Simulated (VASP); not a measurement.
Level of theory: PBE GGA, VASP's PBE PAW potentials (set 64) (plane waves; VASP 6.6.1).

The input files of a VASP run:

### INCAR
```
SYSTEM=Tb
PREC=Accurate; ENCUT=480; LREAL=.FALSE.
LASPH=.TRUE.
EDIFF=1E-7; NELM=100; ALGO=Normal
LMAXMIX=6
ISMEAR=1; SIGMA=0.1
GGA=PE
ISIF=2
LWAVE=.FALSE.; LCHARG=.FALSE.
```

File POSCAR:
```
Tb
1
    1.8217236983    -3.1553175327    -0.0000000000
    1.8217236983     3.1553175327     0.0000000000
   -0.0000000000    -0.0000000000     5.6469661448
Tb
2
Direct
  0.3333330000   0.6666670000   0.2500000000
  0.6666670000   0.3333330000   0.7367185320
```

**KPOINTS**
```
Automatic mesh
0
gamma
 10 10 6
0 0 0
```

POTCAR, in this order: Tb_3 (PBE.64 set). Program: vasp_std.

Output

File OSZICAR:
```
       N       E                     dE             d eps       ncg     rms          rms(c)
DAV:   1     0.407209624400E+02    0.40721E+02   -0.85793E+03  1872   0.116E+03
DAV:   2    -0.703370060400E+01   -0.47755E+02   -0.46628E+02  2017   0.248E+02
DAV:   3    -0.906348830065E+01   -0.20298E+01   -0.19008E+01  2527   0.302E+01
DAV:   4    -0.910963348801E+01   -0.46145E-01   -0.45647E-01  2223   0.460E+00
DAV:   5    -0.911079696939E+01   -0.11635E-02   -0.11630E-02  2606   0.594E-01    0.235E+01
DAV:   6    -0.910095351032E+01    0.98435E-02   -0.64250E-02  2217   0.177E+00    0.141E+01
DAV:   7    -0.910909801426E+01   -0.81445E-02   -0.49701E-02  2211   0.187E+00    0.286E-01
DAV:   8    -0.910892634456E+01    0.17167E-03   -0.17489E-03  2367   0.355E-01    0.146E-01
DAV:   9    -0.910880730659E+01    0.11904E-03   -0.10000E-03  2097   0.240E-01    0.814E-02
DAV:  10    -0.910879366608E+01    0.13641E-04   -0.54628E-05  2267   0.597E-02    0.125E-02
DAV:  11    -0.910879447864E+01   -0.81256E-06   -0.35981E-06  2413   0.168E-02    0.919E-03
DAV:  12    -0.910879489461E+01   -0.41598E-06   -0.47192E-07  2200   0.494E-03    0.163E-03
DAV:  13    -0.910879486037E+01    0.34241E-07   -0.17677E-08  1356   0.120E-03
   1 F= -.91087949E+01 E0= -.91090564E+01  d E =0.784578E-03
```

**OUTCAR**
```
------------------------ aborting loop because EDIFF is reached ----------------------------------------
  FORCE on cell =-STRESS in cart. coord.  units (eV):
  Direction    XX          YY          ZZ          XY          YZ          ZX
  --------------------------------------------------------------------------------------
  Total       -0.0162481     -0.0162481      0.0796459      0.0000000     -0.0000000      0.0000000
  in kB       -0.4009990     -0.4009989      1.9656375      0.0000000     -0.0000000      0.0000000
  external PRESSURE =       0.3878799 kB  Pullay stress =       0.0000000 kB
  volume of cell :       64.92
      direct lattice vectors                 reciprocal lattice vectors
     1.821723698 -3.155317533  0.000000000     0.274465332 -0.158462657  0.000000000
     1.821723698  3.155317533  0.000000000     0.274465332  0.158462657  0.000000000
     0.000000000  0.000000000  5.646966145     0.000000000  0.000000000  0.177086240
 POSITION                                       TOTAL-FORCE (eV/Angst)
 -----------------------------------------------------------------------------------
      1.82172      1.05177      1.41174        -0.000000     -0.000000     -0.263389
      1.82172     -1.05177      4.16022         0.000000      0.000000      0.263389
 -----------------------------------------------------------------------------------
    total drift:                               -0.000000      0.000084     -0.000003
  FREE ENERGIE OF THE ION-ELECTRON SYSTEM (eV)
  ---------------------------------------------------
  free  energy   TOTEN  =        -9.1087948604 eV

  energy  without entropy=       -9.1095794382  energy(sigma->0) =       -9.10905639
```
(Selected blocks of OUTCAR.)

The 4f electrons are frozen in the core of the lanthanide potential, so 4f levels, which can set the real gap, and their magnetism are missing.

The compound is Tb in the hcp structure. This cell was strained or had an atom moved on purpose.
